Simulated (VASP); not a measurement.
# Sr in VASP: relaxation of the atoms with PBE

Aim: the relaxation of the atoms of Sr with PBE.

Everything below comes from runs of VASP 6.6.1. Logs are shortened: lines on timing, memory, paths and dates and some standing lists are left out, and cuts for length are marked.

## 1. The cell of the first run

The cell holds a slab with vacuum, 5 atoms: a = 6.080 Å, b = 4.299 Å, c = 26.598 Å, α = 90.00°, β = 90.00°, γ = 90.00°.

## 2. Relaxation of the atoms, PBE

Input file INCAR:

```
SYSTEM = Sr
ALGO = Normal ; DIPOL = 0.5 0.5 0.500
EDIFF = 1E-7 ; EDIFFG = -0.02
ENCUT = 520 ; GGA = PE
IBRION = 2 ; IDIPOL = 3
ISIF = 2 ; ISMEAR = -1
KPAR = 4 ; LASPH = .True.
LCHARG = .False. ; LDIPOL = .True.
LREAL = .False. ; LWAVE = .False.
NELM = 80 ; NSW = 80
PREC = Accurate ; SIGMA = 0.1
```

Input file KPOINTS:

```
k-points
0
Gamma
  5 7 1
  0 0 0
```

Input file POSCAR:

```
Sr
1.0
    6.0800000000      0.0000000000      0.0000000000
    0.0000000000      4.2992092296      0.0000000000
    0.0000000000      0.0000000000     26.5984184592
Sr
5
Selective dynamics
Direct
    0.0000000000      0.0000000000      0.3383659827  F F F
    0.5000000000      0.5000000000      0.4191829913  F F F
    0.0000000000      0.0000000000      0.5000000000  T T T
    0.5000000000      0.5000000000      0.5808170087  T T T
    0.0000000000      0.0000000000      0.6616340173  T T T
```

Potentials or basis: VASP PAW PBE potentials, release 64 (Sr_sv).

Command:

```
$ cat potpaw_PBE.64/Sr_sv/POTCAR > POTCAR
$ mpirun -np 4 vasp_std > vasp.out
```

OUTCAR:

```text
SYSTEM = Sr
   EDIFF = 1E-7
   EDIFFG = -0.02
   ENCUT = 520
   GGA = PE
   IBRION = 2
   ISIF = 2
   ISMEAR = -1
   LASPH = .True.
   LREAL = .False.
   NELM = 80
   NSW = 80
   PREC = Accurate

 ion  position               nearest neighbor table
   1  0.000  0.000  0.338-   2 4.30   2 4.30   2 4.30   2 4.30   3 4.30
   2  0.500  0.500  0.419-   1 4.30   1 4.30   1 4.30   1 4.30   3 4.30   3 4.30   3 4.30   3 4.30
                             4 4.30
   3  0.000  0.000  0.500-   1 4.30   5 4.30   4 4.30   2 4.30   2 4.30   4 4.30   2 4.30   4 4.30
                             2 4.30   4 4.30
   4  0.500  0.500  0.581-   5 4.30   5 4.30   5 4.30   5 4.30   3 4.30   3 4.30   3 4.30   3 4.30
                             2 4.30
   5  0.000  0.000  0.662-   4 4.30   4 4.30   4 4.30   4 4.30   3 4.30

  LATTYP: Found a simple orthorhombic cell.
 ALAT       =     4.2992092296
 B/A-ratio  =     1.4142135624
 C/A-ratio  =     6.1868164676

  Lattice vectors:

 A1 = (   0.0000000000,  -4.2992092296,   0.0000000000)
 A2 = (   6.0800000000,   0.0000000000,   0.0000000000)
 A3 = (   0.0000000000,   0.0000000000,  26.5984184592)

Analysis of symmetry for initial positions (statically):
=====================================================================
 Subroutine PRICEL returns:
 Original cell was already a primitive cell.

 Routine SETGRP: Setting up the symmetry group for a
 simple orthorhombic supercell.

 Subroutine GETGRP returns: Found  8 space group operations
 (whereof  8 operations were pure point group operations)
 out of a pool of  8 trial point group operations.

The static configuration has the point symmetry D_2h.

Analysis of symmetry for dynamics (positions and initial velocities):
=====================================================================
 Subroutine PRICEL returns:
 Original cell was already a primitive cell.

 Routine SETGRP: Setting up the symmetry group for a
 simple orthorhombic supercell.

 Subroutine GETGRP returns: Found  8 space group operations
 (whereof  8 operations were pure point group operations)
 out of a pool of  8 trial point group operations.

The dynamic configuration has the point symmetry D_2h.

Analysis of constrained symmetry for selective dynamics:
=====================================================================
 Subroutine PRICEL returns:
 Original cell was already a primitive cell.
[... 120 lines left out ...]
     AMIX     =   0.40;   BMIX     =  1.00
     AMIX_MAG =   1.60;   BMIX_MAG =  1.00
  volume/ion in A,a.u.               =     139.05       938.37
  Fermi-wavevector in a.u.,A,eV,Ry     =   0.680794  1.286513  6.306028  0.463480
  Thomas-Fermi vector in A             =   1.759388
   LORBIT       =      0    0 simple, 1 ext, 2 COOP (PROOUT), +10 PAW based schemes
   GGA     = PE    functional components
   LHFCALC =     F    Hartree Fock is set to
   AEXX    =    0.0000 exact exchange contribution
   IVDW    =     0    specifies the selected vdW correction
   LEPSILON=     F    determine dielectric tensor
   LRPA    =     F    only Hartree local field effects (RPA)
 conjugate gradient relaxation of ions
 non-spin polarized calculation
  energy-cutoff  :      520.00
  volume of cell :      695.26
 maximum number of plane-waves:     18796
 NGX is ok and might be reduce to    48
   NGX = 23   NGY = 15   NGZ = 99

--------------------------------------- Ionic step        1  -------------------------------------------

 number of electron      49.9999998 magnetization

 Free energy of the ion-electron system (eV)
  ---------------------------------------------------
  ext. energy  EPLUGINS =         0.00000000
  ---------------------------------------------------
  free energy    TOTEN  =        -6.98890670 eV

  energy without entropy =       -6.75369898  energy(sigma->0) =       -6.87130284

------------------------ aborting loop because EDIFF is reached ----------------------------------------

  FORCE on cell =-STRESS in cart. coord.  units (eV):
  Direction    XX          YY          ZZ          XY          YZ          ZX
  --------------------------------------------------------------------------------------
  -------------------------------------------------------------------------------------
  Total       -1.7105548     -0.3238294     -0.6472068      0.0000000      0.0000000      0.0000000
  in kB       -3.9418455     -0.7462405     -1.4914396      0.0000000      0.0000000      0.0000000
  external PRESSURE =      -2.0598419 kB  Pullay stress =       0.0000000 kB
[... 293 lines left out ...]
  FREE ENERGIE OF THE ION-ELECTRON SYSTEM (eV)
  ---------------------------------------------------
  free  energy   TOTEN  =        -6.9932493188 eV

  energy  without entropy=       -6.7590131788  energy(sigma->0) =       -6.87613125

 dipolmoment           0.000000      0.000000     -0.000351 electrons x Angstroem

--------------------------------------- Ionic step        9  -------------------------------------------

 number of electron      49.9999998 magnetization

 dipolmoment           0.000000      0.000000      0.000628 electrons x Angstroem

 Free energy of the ion-electron system (eV)
  ---------------------------------------------------
  ext. energy  EPLUGINS =         0.00000000
  ---------------------------------------------------
  free energy    TOTEN  =        -6.99456505 eV

  energy without entropy =       -6.76062025  energy(sigma->0) =       -6.87759265

 E-fermi :  -0.8567     XC(G=0):  -3.6151

 val. band max:       -0.8731248617   @ k =   0.2000   0.0000   0.0000
 cond. band min:      -0.8444963911   @ k =   0.4000   0.4286   0.0000
 fundamental gap:      0.0286284706
 Fermi energy:        -0.8567462563

 k-point     1 :       0.0000    0.0000    0.0000
  band No.  band energies     occupation
      1     -38.1371      2.00000
      2     -38.1087      2.00000
      3     -37.5070      2.00000
      4     -37.4939      2.00000
      5     -37.4218      2.00000
      6     -20.1324      2.00000
[... 385 lines left out ...]
     29      -0.3788      0.01665
     30      -0.2695      0.00562

------------------------ aborting loop because EDIFF is reached ----------------------------------------

 vacuum level on the upper side and lower side of the slab       (xc-potential included)        -0.003        -0.008

  FORCE on cell =-STRESS in cart. coord.  units (eV):
  Direction    XX          YY          ZZ          XY          YZ          ZX
  --------------------------------------------------------------------------------------
  -------------------------------------------------------------------------------------
  Total       -1.4661037     -0.2816301     -0.1487001      0.0000000      0.0000000      0.0000000
  in kB       -3.3785263     -0.6489955     -0.3426682      0.0000000      0.0000000      0.0000000
  external PRESSURE =      -1.4567300 kB  Pullay stress =       0.0000000 kB
[... 20 lines left out ...]
  FREE ENERGIE OF THE ION-ELECTRON SYSTEM (eV)
  ---------------------------------------------------
  free  energy   TOTEN  =        -6.9945650509 eV

  energy  without entropy=       -6.7606202498  energy(sigma->0) =       -6.87759265

 reached required accuracy - stopping structural energy minimisation

 vacuum level on the upper side and lower side of the slab         1.738         1.734
```

OSZICAR:

```text
N       E                     dE             d eps       ncg     rms          rms(c)
DAV:   1     0.346635638092E+03    0.34664E+03   -0.21529E+04   952   0.123E+03
DAV:   2     0.338879557416E+02   -0.31275E+03   -0.30897E+03   844   0.282E+02
DAV:   3    -0.394980511371E+01   -0.37838E+02   -0.37499E+02  1008   0.693E+01
DAV:   4    -0.775954280660E+01   -0.38097E+01   -0.37711E+01  1168   0.218E+01
[... 157 lines left out ...]
DAV:  18    -0.699456388185E+01   -0.72616E-06   -0.13288E-07   592   0.128E-03    0.807E-04
DAV:  19    -0.699456452022E+01   -0.63838E-06   -0.15924E-07   590   0.128E-03    0.692E-04
DAV:  20    -0.699456481971E+01   -0.29949E-06   -0.67997E-08   556   0.101E-03    0.122E-03
DAV:  21    -0.699456495881E+01   -0.13910E-06   -0.25358E-08   468   0.613E-04    0.990E-04
DAV:  22    -0.699456505090E+01   -0.92095E-07   -0.17820E-08   484   0.590E-04
   9 F= -.69945651E+01 E0= -.68775927E+01  d E =-.215469E-02
```

CONTCAR:

```text
Sr
   1.00000000000000
     6.0800000000000001    0.0000000000000000    0.0000000000000000
     0.0000000000000000    4.2992092295999997    0.0000000000000000
     0.0000000000000000    0.0000000000000000   26.5984184592000013
  Sr
     5
Selective dynamics
Direct
     0.0000000000000000    0.0000000000000000    0.3383659826999974   F   F   F
     0.5000000000000000    0.5000000000000000    0.4191829912999978   F   F   F
     0.0000000000000000    0.0000000000000000    0.4980579382807772   T   T   T
     0.5000000000000000    0.5000000000000000    0.5779548116994863   T   T   T
     0.0000000000000000    0.0000000000000000    0.6563330761970422   T   T   T

  0.00000000E+00  0.00000000E+00  0.00000000E+00
  0.00000000E+00  0.00000000E+00  0.00000000E+00
  0.00000000E+00  0.00000000E+00  0.00000000E+00
  0.00000000E+00  0.00000000E+00  0.00000000E+00
  0.00000000E+00  0.00000000E+00  0.00000000E+00
```

Run time: 17 min. Hardware: 4 MPI ranks of AMD EPYC 7R13 (Zen 3), shared host; peak memory 0.84 GiB.

What came out:

- Free energy: -6.9946 eV
- Energy gained by relaxing: 1.1 meV/atom
- Ionic steps: 9
- Band gap on the k mesh: zero (band 25 reaches -0.81 eV, above the bottom of band 26 at -0.87 eV)

Step by step:
| step | energy change (eV) | largest force on free atoms (eV/Å) | pressure (GPa) |
| --- | --- | --- | --- |
| 1 | 0.0000 | 0.0662 | -0.21 |
| 2 | -0.0002 | 0.0640 | -0.20 |
| 3 | -0.0008 | 0.0572 | -0.20 |
| 4 | -0.0019 | 0.0433 | -0.19 |
| 5 | -0.0032 | 0.0291 | -0.18 |
| 6 | -0.0026 | 0.0671 | -0.15 |
| 7 | -0.0035 | 0.0417 | -0.17 |
| 8 | -0.0043 | 0.0321 | -0.16 |
| 9 | -0.0057 | 0.0079 | -0.15 |

Final structure:
```yaml
crystal:
  lattice:
    - [6.08000, 0.00000, 0.00000]
    - [0.00000, 4.29921, 0.00000]
    - [0.00000, 0.00000, 26.59842]
  atoms:
    - { symbol: Sr, position: [0.00000, 0.00000, 0.33837] }
    - { symbol: Sr, position: [0.50000, 0.50000, 0.41918] }
    - { symbol: Sr, position: [0.00000, 0.00000, 0.49806] }
    - { symbol: Sr, position: [0.50000, 0.50000, 0.57795] }
    - { symbol: Sr, position: [0.00000, 0.00000, 0.65633] }
```

Levels at points of the mesh, in eV from the Fermi level:
```tsv
k point	band 22	band 23	band 24	band 25	band 26	band 27	band 28	band 29
(0.00, 0.00, 0.00)	-2.64	-1.57	-0.49	-0.38	0.21	0.24	0.79	0.85
```
